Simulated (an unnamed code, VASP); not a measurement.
**W (free-standing triangular W monolayer, spacing 3.288 A) in two plane-wave programs**

Aim: how closely do two programs agree when they are given the same cell, functional and k mesh? The cell is taken from a series of runs on this material, whose earlier steps may have relaxed, scaled, displaced or heated it; both programs get it as it stands.

Method: plane waves, with VASP 6.6.1 beside it; PBEsol, in the unnamed code.

## Step 1: Starting point

The cell holds 1 atom: 1 W. Its edges and angles: a = 3.288 Å, b = 3.288 Å, c = 14.000 Å, α = 90.0°, β = 90.0°, γ = 120.0°. As first built, before any earlier steps moved the atoms or strained the cell (in the runner's words): model lattice. Vacuum lies along c.

## Step 2: unnamed code: single point, PBEsol, pair 1

The unnamed code runs on its PAW soft_1 files.

With cell and atoms fixed, the geometry can't cause a difference; cores, projectors, grids and the points listed under the comparison can.

input.yaml reads:

```yaml
crystal:
  lattice:
    - [3.288, 0.0, 0.0]
    - [-1.644, 2.847492, 0.0]
    - [0.0, 0.0, 14.0]
  atoms:
    - { symbol: W, position: [0.0, 0.0, 0.5], spin: 1.353 }
magnetization:
  spin_polarized: true
  initial_magnetization: 1.353
  spin_locking: { lock_magnetization: hard }
kpoints:
  mp_grid: { grid: [19, 19, 1] }
hamiltonian:
  xc: pbesol
  pseudopotentials: { kind: paw, paw: { folder: soft_1 }, xc_functional: pbe }
scf:
  occupations: { method: fermi_dirac, width: 0.1 }
  max_iter: 120
  convergence: { dr2_threshold: 1.0e-08 }
  lower_state_search: "off"
basis:
  ecutwfc: 420.0
```

Launch:

```console
dft run input.yaml --threads 1 --pin off --max-ram 2560MiB --backend cpu --events-out ev --progress --plain --runs-dir out
```

Numbers of over 12 decimals in the logs are rounded to 6 here.

The log of the run:

```text
Engine: dft, aarch64-unknown-linux-gnu
Pseudopotentials: kind: paw
Pseudopotential: W, paw, valence charge 14, recommended cutoff 420 eV (normal), soft_1/W.paw
Functional definition: PBEsol
  exchange = pbesol_x
  correlation = pbesol_c
Crystal: 1 atoms, lattice volume = 131.076 Å³
Basis set: ecut = 420 eV, 2627 PW (Γ)
Bands: 12, of which v1, the nominal top of the filled ones, is band 7 counted from 1 (6 counted from 0)
Symmetry: 24 space group operations
Space group: P6/mmm (ITA 191), of the structure as read, at distance tolerance 5.1e-5 Å
Magnetic group: BNS 191.233 (UNI 1463), of the structure as read, at distance tolerance 5.1e-5 Å
k-points: 40 of 361
Non-local potential: W, projectors of the file, l = 0: 3, l = 1: 2, l = 2: 2, l = 3: 1
PAW form: soft (Blöchl's): semilocal exchange-correlation on the pseudo side does not see the compensation charge
PAW frozen core: W, regenerated for the run's functional, and the local potential with it (the file was generated under x = pbe(κ = 0.804, μ = 0.219515), c = pbe(β = 0.066725))
PAW one-centre angular grid: W, 590 points (default); XC on 64 Gauss nodes
Initial density: superposition of atomic densities (neutral atoms: chi_scale 0, normalization atom)
Starting moments: Σ|m| = 1.353 μB on 1 of 1 site
Initial wavefunctions: pseudopotential atomic-orbital guess
Functional: x = pbesol(κ = 0.804, μ = 0.123457), c = pbesol(β = 0.046)
SCF iter   1: F=—  HF=-10251.685987 eV  |F-HF|=—  |Δ(HF+E_count)|=         —  Δρ=1.95e-2 (↑1.95e-2 ↓1.66e-2)  dr2=1.02e0  dr2_m=2.56e-1  M=1.353 μB ∫|m|=1.353 μB  β_m=0.30  ethr=3.10e-3  ⟨swp⟩=6.0  Hψ=5658  notcnv=0
preconditioner: auto → LDOS  [metal: Δε(μ)=0.030 eV  Ē_g=4.218 eV  σ=0.100 eV  W_gap=0.07  n_scr=8 (ndim 8)  ℏωp=7.9 eV  f_vac=0.646  D(μ)=3.45/eV (n_scr^D=8)]
spin=Collinear: LDOS preconditioning applied to the charge; magnetization (m = ρ↑ − ρ↓) channel mixes plain (no charge-response kernel on spin).
SCF iter   2: F=—  HF=-10251.577077 eV  |F-HF|=—  |Δ(HF+E_count)|=   1.09e-1  Δρ=1.41e-2 (↑1.41e-2 ↓1.17e-2)  dr2=4.41e-1  dr2_m=1.43e-1  M=1.353 μB ∫|m|=1.353 μB  β_m=0.58  ethr=3.10e-3  ⟨swp⟩=1.9  Hψ=1781  notcnv=0
SCF iter   3: F=—  HF=-10251.609119 eV  |F-HF|=—  |Δ(HF+E_count)|=   3.20e-2  Δρ=4.76e-3 (↑4.76e-3 ↓3.95e-3)  dr2=1.57e-2  dr2_m=1.80e-2  M=1.353 μB ∫|m|=1.353 μB  β_m=0.71  ethr=3.10e-3  ⟨swp⟩=2.6  Hψ=1689  notcnv=0
SCF iter   4: F=—  HF=-10251.653072 eV  |F-HF|=—  |Δ(HF+E_count)|=   4.40e-2  Δρ=1.96e-3 (↑1.96e-3 ↓1.03e-3)  dr2=1.64e-3  dr2_m=2.24e-3  M=1.353 μB ∫|m|=1.353 μB  β_m=0.86  ethr=1.12e-4  ⟨swp⟩=2.1  Hψ=2161  notcnv=0
SCF iter   5: F=—  HF=-10251.657414 eV  |F-HF|=—  |Δ(HF+E_count)|=   4.34e-3  Δρ=2.56e-4 (↑2.56e-4 ↓2.50e-4)  dr2=3.80e-4  dr2_m=3.22e-5  M=1.353 μB ∫|m|=1.353 μB  β_m=0.91  ethr=1.17e-5  ⟨swp⟩=2.8  Hψ=1882  notcnv=0
SCF iter   6: F=—  HF=-10251.657428 eV  |F-HF|=—  |Δ(HF+E_count)|=   1.40e-5  Δρ=9.12e-5 (↑6.34e-5 ↓9.12e-5)  dr2=3.27e-5  dr2_m=3.96e-6  M=1.353 μB ∫|m|=1.353 μB  β_m=0.95  ethr=2.72e-6  ⟨swp⟩=2.2  Hψ=1373  notcnv=0
SCF iter   7: F=—  HF=-10251.657436 eV  |F-HF|=—  |Δ(HF+E_count)|=   7.96e-6  Δρ=1.98e-5 (↑1.45e-5 ↓1.98e-5)  dr2=2.38e-6  dr2_m=8.52e-8  M=1.353 μB ∫|m|=1.353 μB  β_m=0.98  ethr=2.34e-7  ⟨swp⟩=1.8  Hψ=1219  notcnv=0
SCF iter   8: F=—  HF=-10251.657440 eV  |F-HF|=—  |Δ(HF+E_count)|=   4.38e-6  Δρ=2.58e-6 (↑2.58e-6 ↓1.85e-6)  dr2=2.09e-8  dr2_m=1.29e-9  M=1.353 μB ∫|m|=1.353 μB  β_m=0.99  ethr=1.70e-8  ⟨swp⟩=1.9  Hψ=1224  notcnv=0
SCF iter   9: F=-10251.657440 eV  HF=-10251.657440 eV  |F-HF|=5.42e-10  |Δ(HF+E_count)|=   3.93e-8  Δρ=5.26e-7 (↑4.41e-7 ↓5.26e-7)  dr2=9.01e-10  dr2_m=1.08e-10  M=1.353 μB ∫|m|=1.353 μB  ethr=7.14e-11  ⟨swp⟩=2.8  Hψ=1989  notcnv=0
SCF 1 converged in 9 iterations: F = -10251.657440 eV  dr2 = 9.01e-10
  greatest PAW one-centre occupation: 0.999 electrons in one spin orbital (limit 2), on the W atom at site 0 (counted from 0), in its partial waves of l = 0
SCF converged after 9 iterations
Stability checked in part: among states of this total moment the steps that led to this state did not find it unstable. No probe was made; neither looks for a lower state of another moment (fixed_total_moment; see scf.lower_state_search)
Magnetization: 1.3530 μB (7.6765 up, 6.3235 down)
Absolute magnetization: 1.3532 μB (∫|ρ↑−ρ↓|, with the PAW one-centre terms)
Spin contamination: 0.0166 ħ² per cell (⟨S²⟩ above its minimum at these occupations)
Per-site moments (μB) at R_I (Å): [(1.038525, 1.356300)]
Free energy (F): -10251.657440 eV
Harris-Foulkes:  -10251.657440 eV  (|F-HF|=5.42e-10)
Internal energy: -10251.569008 eV  (E = F + TS)
E sigma→0 (E₀):  -10251.613224 eV
Entropy (-TS):   -0.088433 eV (-88.433 meV/atom)
Fermi energy:    -1.627620 (↑ -1.663787, ↓ -1.591453) eV
--- Per-component energies (eV) ---
  E_band       = -408.314254
  E_kinetic    = 409.029689
  E_local      = -4253.457770  (includes V_loc(G=0)·N_el)
  E_nonlocal   = -21.017314
  E_hartree    = 1920.464569
  E_xc         = -257.455825
  E_vxc        = -220.067939  (∫ρ·V_xc dr)
  E_paw        = -8450.745411  (= ΣΔE_a)
  E_vpaw       = -163.728794  (= ΣTr[D̂ρ^β])
  E_aug_tail   = 0.000151  (compensation charges beyond the density's cutoff)
  E_ewald      = 401.391045
  E_core_change = 0.221858  (= ΣΔE_core)
  E_smearing   = -0.088433  (= −TS)
  E_closure    = -0.000000  (closes the sum)
  Σ components = -10251.657440   (vs F -10251.657440, Δ=0.00e0)
```

Elapsed: 5.3 s, on 1 thread of Arm Neoverse V1, shared host; peak memory 0.42 GiB.

## Step 3: VASP: single point, PBEsol, pair 1

The same cell, functional, mesh and smearing now go to VASP, with its own data sets.

Lines of VASP's logs that name or quote its potential files are left out.

INCAR reads:

```
SYSTEM = W
PREC = Accurate
ENCUT = 520
EDIFF = 1E-06
NELM = 200
ISMEAR = -1
SIGMA = 0.1
LREAL = .FALSE.
ALGO = Normal
GGA = PS
NBANDS = 10
ISPIN = 2
MAGMOM = 1.04
LASPH = .TRUE.
LMAXMIX = 4
LORBIT = 11
LWAVE = .FALSE.
LCHARG = .FALSE.
ISIF = 2
NUPDOWN = 1.353
GGA_COMPAT = .FALSE.
KPAR = 2
```

POSCAR reads:

```
W
1.0
    3.2880000000      0.0000000000      0.0000000000
   -1.6440000000      2.8474920000      0.0000000000
    0.0000000000      0.0000000000     14.0000000000
W
1
Direct
    0.0000000000      0.0000000000      0.5000000000
```

KPOINTS reads:

```
Automatic mesh
0
Gamma
19 19 1
0 0 0
```

Potentials, in the order of the species: W (PBE family, release 64).

Launch:

```console
mpirun -np 2 vasp_std
```

The log of the run:

```text
[banner, memory and clock lines left out]
running    2 mpi-ranks, on    1 nodes
 distrk:  each k-point on    1 cores,    2 groups
 distr:  one band on    1 cores,    1 groups

 POSCAR found type information on POSCAR W
 POSCAR found :  1 types and       1 ions
|                                                                             |
|               ----> ADVICE to this user running VASP <----                  |
|                                                                             |
|     You enforced a specific xc type in the INCAR file but a different       |
|     [... a line on the potential file left out ...]
|     I HOPE YOU KNOW WHAT YOU ARE DOING!                                     |
|                                                                             |

 LDA part: xc-table for (Slater+PW92), standard interpolation
 POSCAR, INCAR and KPOINTS ok, starting setup
 FFT: planning ... GRIDC
 FFT: planning ... GRID_SOFT
 FFT: planning ... GRID
 WAVECAR not read
 entering main loop
       N       E                     dE             d eps       ncg     rms          rms(c)
DAV:   1     0.144810018726E+02    0.14481E+02   -0.15712E+03  1600   0.356E+02
DAV:   2    -0.679184070077E+01   -0.21273E+02   -0.20189E+02  2670   0.609E+01
DAV:   3    -0.858118918895E+01   -0.17893E+01   -0.17109E+01  1952   0.195E+01
DAV:   4    -0.861292786822E+01   -0.31739E-01   -0.31523E-01  1896   0.292E+00
DAV:   5    -0.861323682757E+01   -0.30896E-03   -0.30891E-03  1830   0.273E-01    0.664E+00
DAV:   6    -0.779703650013E+01    0.81620E+00   -0.26197E+00  1726   0.597E+00    0.201E+00
DAV:   7    -0.780214177335E+01   -0.51053E-02   -0.51980E-01  1738   0.230E+00    0.913E-01
DAV:   8    -0.780048451365E+01    0.16573E-02   -0.61892E-03  1692   0.395E-01    0.541E-01
DAV:   9    -0.782539440635E+01   -0.24910E-01   -0.76882E-03  1618   0.383E-01    0.233E-01
DAV:  10    -0.784705829659E+01   -0.21664E-01   -0.79310E-03  1664   0.335E-01    0.613E-02
DAV:  11    -0.785192849774E+01   -0.48702E-02   -0.22616E-03  1720   0.159E-01    0.373E-02
DAV:  12    -0.785227537920E+01   -0.34688E-03   -0.16343E-04  1728   0.613E-02    0.199E-02
DAV:  13    -0.785215181735E+01    0.12356E-03   -0.80441E-05  1662   0.360E-02    0.745E-03
DAV:  14    -0.785209221065E+01    0.59607E-04   -0.30830E-05  1708   0.249E-02    0.652E-03
DAV:  15    -0.785232727191E+01   -0.23506E-03   -0.56185E-05  1612   0.370E-02    0.521E-03
DAV:  16    -0.785233692039E+01   -0.96485E-05   -0.27736E-05  1634   0.281E-02    0.289E-03
DAV:  17    -0.785235808513E+01   -0.21165E-04   -0.43032E-06  1672   0.110E-02    0.195E-03
DAV:  18    -0.785238030826E+01   -0.22223E-04   -0.11237E-06  1666   0.522E-03    0.107E-03
DAV:  19    -0.785240556367E+01   -0.25255E-04   -0.11352E-06  1728   0.355E-03    0.613E-04
DAV:  20    -0.785241474998E+01   -0.91863E-05   -0.59494E-07  1712   0.211E-03    0.384E-04
DAV:  21    -0.785241680296E+01   -0.20530E-05   -0.72443E-08  1690   0.937E-04    0.204E-04
DAV:  22    -0.785241750858E+01   -0.70563E-06   -0.53293E-08  1690   0.772E-04
   1 F= -.78524175E+01 E0= -.78079533E+01  d E =-.889285E-01  mag=     1.3530
```

Parts of OUTCAR (step 3):

```text
ion  position               nearest neighbor table
   1  0.000  0.000  0.500-

  LATTYP: Found a hexagonal cell.
 ALAT       =     3.2880000000
 C/A-ratio  =     4.2579075426

 Subroutine GETGRP returns: Found 24 space group operations
 (whereof 24 operations were pure point group operations)

The static configuration has the point symmetry D_6h.

 Found     40 irreducible k-points:

   k-points           NKPTS =     40   k-points in BZ     NKDIM =     40   number of bands    NBANDS=     10

   dimension x,y,z NGX =    24 NGY =   24 NGZ =  108
   dimension x,y,z NGXF=    48 NGYF=   48 NGZF=  216

   ENCUT  =  520.0 eV  38.22 Ry    6.18 a.u.   6.11  6.11 26.03*2*pi/ulx,y,z

   NELECT =       6.0000    total number of electrons

 k-points in reciprocal lattice and weights: Automatic mesh
   0.00000000  0.00000000  0.00000000       0.003
   0.05263158  0.00000000  0.00000000       0.017
   0.10526316  0.00000000  0.00000000       0.017
   0.15789474 -0.00000000  0.00000000       0.017
   0.21052632 -0.00000000  0.00000000       0.017
   0.26315789  0.00000000  0.00000000       0.017
   0.31578947  0.00000000  0.00000000       0.017
   0.36842105 -0.00000000  0.00000000       0.017
   0.42105263 -0.00000000  0.00000000       0.017
[...]
0.36842105  0.26315789  0.00000000       0.017
   0.31578947  0.31578947  0.00000000       0.017

 average (electrostatic) potential at core
       1 -49.2406

 E-fermi :  -3.3840

 spin component 1
 k-point     1 :       0.0000    0.0000    0.0000
  band No.  band energies     occupation
      1      -8.2847      1.00000
      2      -4.6031      0.99999
      3      -3.5270      0.65072
      4      -3.5270      0.65072
      5      -2.4629      0.00004
      6      -2.1799      0.00000
      7      -2.1799      0.00000
      8       1.2572      0.00000
      9       2.2502      0.00000
    ...

 k-point     2 :       0.0526    0.0000    0.0000
  band No.  band energies     occupation
      1      -8.2107      1.00000
      2      -4.5805      0.99999
      3      -3.5728      0.74646
      4      -3.4733      0.52119
      5      -2.7470      0.00076
      6      -2.1939      0.00000
      7      -1.8797      0.00000
      8       1.3051      0.00000
      9       2.3122      0.00000
    ...

 k-point     3 :       0.1053    0.0000    0.0000
  band No.  band energies     occupation
      1      -7.9921      1.00000
      2      -4.5154      0.99997
      3      -3.6964      0.91019
      4      -3.3142      0.18152
      5      -3.1177      0.03015
      6      -2.2343      0.00000
      7      -1.4569      0.00000
      8       1.4488      0.00000
    ...

 k-point     4 :       0.1579   -0.0000    0.0000
  band No.  band energies     occupation
      1      -7.6419      1.00000
      2      -4.4185      0.99993
      3      -3.8570      0.98060
      4      -3.4698      0.51260
      5      -3.0567      0.01662
      6      -2.2958      0.00001
      7      -1.0064      0.00000
      8       1.6880      0.00000
      9       2.7903      0.00000
    ...

 k-point     5 :       0.2105   -0.0000    0.0000
  band No.  band energies     occupation
      1      -7.1881      1.00000
      2      -4.3257      0.99982
      3      -3.9727      0.99381
      4      -3.7902      0.96283
      5      -2.7137      0.00055
      6      -2.3709      0.00002
      7      -0.5285      0.00000
      8       2.0224      0.00000
      9       3.1862      0.00000
    ...

 k-point     6 :       0.2632    0.0000    0.0000
  band No.  band energies     occupation
      1      -6.6901      1.00000
      2      -4.2979      0.99976
      3      -4.0700      0.99765
      4      -3.9142      0.98896
      5      -2.4509      0.00004
      6      -2.3055      0.00001
      7      -0.0216      0.00000
      8       2.4519      0.00000
      9       3.6690      0.00000
    ...

  Total       -8.9293255     -8.9293284     -0.0062335      0.0000000      0.0000000      0.0000000
  in kB     -109.1457623   -109.1457985     -0.0761939      0.0000000      0.0000000      0.0000000
  external PRESSURE =     -72.7892516 kB  Pullay stress =       0.0000000 kB

  energy-cutoff  :      520.00
  volume of cell :      131.08
      direct lattice vectors                 reciprocal lattice vectors
     3.288000000  0.000000000  0.000000000     0.304136253  0.175593118  0.000000000
    -1.644000000  2.847492000  0.000000000     0.000000000  0.351186237  0.000000000
     0.000000000  0.000000000 14.000000000     0.000000000  0.000000000  0.071428571

 POSITION                                       TOTAL-FORCE (eV/Angst)
 -----------------------------------------------------------------------------------
      0.00000      0.00000      7.00000         0.000000      0.000000      0.000000
 -----------------------------------------------------------------------------------
    total drift:                               -0.000000     -0.000000      0.000000

  FREE ENERGIE OF THE ION-ELECTRON SYSTEM (eV)
  ---------------------------------------------------
  free  energy   TOTEN  =        -7.8524175086 eV

  energy  without entropy=       -7.7634890179  energy(sigma->0) =       -7.80795326

 total charge
# of ion       s       p       d       tot
------------------------------------------
    1        0.564   0.189   3.544   4.296

 magnetization (x)
# of ion       s       p       d       tot
------------------------------------------
    1        0.071   0.014   0.992   1.077

[... 6 further parts left out ...]
```

The data set W keeps the semicore shell frozen, which is cheaper and a little less accurate.

## Step 4: Comparison

Known differences besides the potentials themselves: VASP starts from the moments at which the unnamed code ended; the data sets hold 14 valence electrons in the unnamed code (on its PAW soft_1 files) and 6 in VASP; the cutoff is 420 eV in the unnamed code and 520 eV in VASP; the unnamed code makes its cores anew for this functional, VASP keeps those of its PBE data sets; site moments are counted in spheres of each program's own size. Total energies have different zeros and are not compared.

The two programs side by side:

```csv
quantity,unnamed code,VASP,difference
"total moment, fixed by the input (μB)",1.35,1.35,0.00
moment on W1 (μB),1.04,1.08,-0.04
```

Where the cell holds vacuum, a pressure given here is an average over it and none of the material.

## Step 5: unnamed code: single point, PBEsol, pair 2

With cell and atoms fixed, the geometry can't cause a difference; cores, projectors, grids and the points listed under the comparison can.

The cell is taken from a series of runs on this material, whose earlier steps may have relaxed, scaled, displaced or heated it; both programs get it as it stands.

input.yaml, the sections that differ from step 2:

```yaml
crystal:
  lattice:
    - [3.288, 0.0, 0.0]
    - [-1.644, 2.847492, 0.0]
    - [0.0, 0.0, 14.0]
  atoms:
    - { symbol: W, position: [0.0, 0.0, 0.5], spin: 1.546 }
magnetization:
  spin_polarized: true
  initial_magnetization: 1.546
  spin_locking: { lock_magnetization: hard }
# kpoints, hamiltonian, scf, basis: as in step 2
```

Launch:

```console
dft run input.yaml --threads 1 --pin off --max-ram 2560MiB --backend cpu --events-out ev --progress --plain --runs-dir out
```

The log of the run:

```text
[...]
Crystal: 1 atoms, lattice volume = 131.076 Å³
Basis set: ecut = 420 eV, 2627 PW (Γ)
Bands: 12, of which v1, the nominal top of the filled ones, is band 7 counted from 1 (6 counted from 0)
Symmetry: 24 space group operations
[...]
k-points: 40 of 361
[...]
Starting moments: Σ|m| = 1.546 μB on 1 of 1 site
[...]
Magnetization: 1.5460 μB (7.7730 up, 6.2270 down)
Absolute magnetization: 1.5462 μB (∫|ρ↑−ρ↓|, with the PAW one-centre terms)
[...]
Per-site moments (μB) at R_I (Å): [(1.181904, 1.356300)]
Free energy (F): -10251.661875 eV
[...]
Internal energy: -10251.570684 eV  (E = F + TS)
E sigma→0 (E₀):  -10251.616280 eV
Entropy (-TS):   -0.091192 eV (-91.192 meV/atom)
Fermi energy:    -1.606701 (↑ -1.617177, ↓ -1.596226) eV
[...]
[key lines of the parts left out:]
SCF converged after 9 iterations
```

Wall time 5.1 s (1 thread of Arm Neoverse V1, shared host); peak memory 0.43 GiB.

## Step 6: VASP: single point, PBEsol, pair 2

The same cell, functional, mesh and smearing now go to VASP, with its own data sets.

INCAR, as its differences from that of step 3:

```diff
@@ -12,3 +12,3 @@
 ISPIN = 2
-MAGMOM = 1.04
+MAGMOM = 1.18
 LASPH = .TRUE.
@@ -19,3 +19,3 @@
 ISIF = 2
-NUPDOWN = 1.353
+NUPDOWN = 1.546
 GGA_COMPAT = .FALSE.
```

POSCAR is that of step 3.

KPOINTS is that of step 3.

Launch:

```console
mpirun -np 2 vasp_std
```

The log of the run:

```text
[banner, memory and clock lines left out]
running    2 mpi-ranks, on    1 nodes
[...]
[... a notice as in an earlier step ...]

 LDA part: xc-table for (Slater+PW92), standard interpolation
 POSCAR, INCAR and KPOINTS ok, starting setup
[...]
entering main loop
       N       E                     dE             d eps       ncg     rms          rms(c)
DAV:   1     0.146662834003E+02    0.14666E+02   -0.15723E+03  1600   0.356E+02
DAV:   2    -0.673256202542E+01   -0.21399E+02   -0.20274E+02  2680   0.609E+01
DAV:   3    -0.853637317145E+01   -0.18038E+01   -0.17210E+01  1934   0.195E+01
DAV:   4    -0.856977580652E+01   -0.33403E-01   -0.33187E-01  1910   0.298E+00
[...]
DAV:  20    -0.785767861091E+01   -0.11923E-04   -0.71926E-07  1686   0.313E-03    0.362E-04
DAV:  21    -0.785768295754E+01   -0.43466E-05   -0.25105E-07  1682   0.178E-03    0.220E-04
DAV:  22    -0.785768379055E+01   -0.83301E-06   -0.20578E-08  1638   0.841E-04
   1 F= -.78576838E+01 E0= -.78119167E+01  d E =-.915341E-01  mag=     1.5460
```

(Continued in part 2 of 2.)

[Lines on the potential files, build, host, timing and source positions are cut from VASP's logs without a mark.]

[Logs are printed without paths, hosts, clocks, repeated set-up lines and the standing remarks that a program may print on its own settings, such as how far it seeks lower states.]

[Hosts, paths, dates, database ids (printed as entryN), source tags and the programs' standing remarks are cut or masked in the printed files.]

[VASP runs that did not converge can be left out without a line of their own.]
